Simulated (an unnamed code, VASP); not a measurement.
# Cross-check of H87C40Br5N10O6 between VASP and the unnamed code

One calculation is typed for both programs; each brings its own data sets. How far apart do they land? The cell is taken from a series of runs on this material, whose earlier steps may have relaxed, scaled, displaced or heated it; both programs get it as it stands.

Main program and level: unnamed code; plane waves, with VASP 6.6.1 beside it; PBE with D3(BJ).

### Step 1. Set-up

The cell holds 148 atoms: 40 C, 10 N, 87 H, 6 O and 5 Br. Its edges and angles: a = 11.675 Å, b = 11.675 Å, c = 11.675 Å, α = 90.0°, β = 90.0°, γ = 90.0°.

### Step 2. VASP: single point, PBE with D3(BJ)

A single point takes one fixed geometry, so differences don't come from the geometry; what else differs is listed under the comparison.

Lines of VASP's logs that name or quote its potential files are left out.

INCAR

```
SYSTEM = H87C40Br5N10O6
PREC = Accurate
ENCUT = 600
EDIFF = 1E-06
NELM = 120
ISMEAR = 0
SIGMA = 0.01
LREAL = Auto
ALGO = Normal
GGA = PE
IVDW = 12
NBANDS = 287
LORBIT = 11
LWAVE = .FALSE.
LCHARG = .FALSE.
ISIF = 2
LASPH = .TRUE.
GGA_COMPAT = .FALSE.
EFERMI = MIDGAP
```

POSCAR

```
H87C40Br5N10O6
1.0
   11.6751300000      0.0000000000      0.0000000000
    0.0000000000     11.6751300000      0.0000000000
    0.0000000000      0.0000000000     11.6751300000
C N H O Br
40 10 87 6 5
Direct
    0.7081200000      0.2095800000      0.8855700000
    0.6591600000      0.2520200000      0.9981200000
    0.5363600000      0.2249300000      0.9895500000
    0.4796100000      0.2317900000      0.0990200000
    0.5308600000      0.3595200000      0.2657500000
    0.5384700000      0.4748900000      0.2787200000
    0.5223200000      0.6402800000      0.1384400000
    0.4857500000      0.4362700000      0.0969600000
    0.9932200000      0.1680700000      0.5376800000
    0.9713900000      0.1430400000      0.6607000000
    0.9402200000      0.0197500000      0.6636200000
    0.9570300000      0.9634600000      0.7731100000
    0.1586700000      0.9791100000      0.8606600000
    0.2559000000      0.9122700000      0.8621600000
    0.3194000000      0.7356600000      0.7585600000
    0.1202000000      0.8286200000      0.7489200000
    0.7963200000      0.4065200000      0.2255400000
    0.9278300000      0.4042300000      0.2304800000
    0.9718800000      0.3208000000      0.1443400000
    0.0936900000      0.3287100000      0.1178300000
    0.2013400000      0.2008100000      0.2477400000
    0.2643000000      0.2164100000      0.3403400000
    0.2983800000      0.3922200000      0.4754700000
    0.2099800000      0.3891000000      0.2805500000
    0.9696500000      0.9791000000      0.1790600000
    0.9927500000      0.8520600000      0.1748900000
    0.9519400000      0.8018700000      0.0573200000
    0.9492300000      0.6664300000      0.0706900000
    0.8009700000      0.5797500000      0.9290700000
    0.8105400000      0.5179600000      0.8288600000
[... 112 atom lines left out ...]
    0.5340900000      0.5840300000      0.8661200000
    0.0944900000      0.6880200000      0.4424900000
    0.2301600000      0.3583500000      0.8286400000
    0.6567000000      0.8231400000      0.8420300000
    0.3462600000      0.9104300000      0.1550000000
    0.5994500000      0.3595600000      0.5701600000
```

KPOINTS

```
Automatic mesh
0
Gamma
1 1 1
0 0 0
```

PAW data sets: C, N, H, O and Br (PBE family, release 64).

On the command line:

```console
$ export OMP_NUM_THREADS=3
$ mpirun -np 1 vasp_gam
```

Numbers of over 12 decimals in the logs are rounded to 6 here.

The log of the run:

```text
[banner, memory and clock lines left out]
running    1 mpi-ranks, on    1 nodes
[...]
Offloading initialized ...    1 GPUs detected
[...]
LDA part: xc-table for (Slater+PW92), standard interpolation
 POSCAR, INCAR and KPOINTS ok, starting setup
[...]
entering main loop
       N       E                     dE             d eps       ncg     rms          rms(c)
DAV:   1     0.283291937847E+04    0.28329E+04   -0.19941E+05   590   0.131E+03
DAV:   2    -0.521020995171E+03   -0.33539E+04   -0.31654E+04   725   0.286E+02
DAV:   3    -0.877154927073E+03   -0.35613E+03   -0.35291E+03   724   0.955E+01
DAV:   4    -0.886163010559E+03   -0.90081E+01   -0.89671E+01   724   0.173E+01
[...]
DAV:  16    -0.814453004097E+03    0.12333E-04   -0.36970E-05   724   0.185E-02    0.698E-03
DAV:  17    -0.814453003161E+03    0.93595E-06   -0.15238E-05   740   0.107E-02    0.367E-03
DAV:  18    -0.814453003049E+03    0.11239E-06   -0.34087E-06   692   0.478E-03
   1 F= -.82237555E+03 E0= -.82237555E+03  d E =0.000000E+00
```

Hardware: 1 × NVIDIA H100 80GB HBM3 (shared with other runs) with 1 MPI rank × 3 threads of AMD EPYC 7R13 (Zen 3), shared host.

Parts of OUTCAR (step 2):

```text
  FREE ENERGIE OF THE ION-ELECTRON SYSTEM (eV)
  ---------------------------------------------------
  free  energy   TOTEN  =      -822.3755534813 eV

  energy  without entropy=     -822.3755534813  energy(sigma->0) =     -822.37555348
```

The run ends at a pressure of 1.66 GPa, with forces up to 4.4 eV/Å.

[end of part 1 of 2]

[Lines on the potential files, build, host, timing and source positions are cut from VASP's logs without a mark.]

[Logs are printed without paths, hosts, clocks, repeated set-up lines and the standing remarks that a program may print on its own settings, such as how far it seeks lower states.]

[Hosts, paths, dates, database ids (printed as entryN), source tags and the programs' standing remarks are cut or masked in the printed files.]

[VASP runs that did not converge can be left out without a line of their own.]
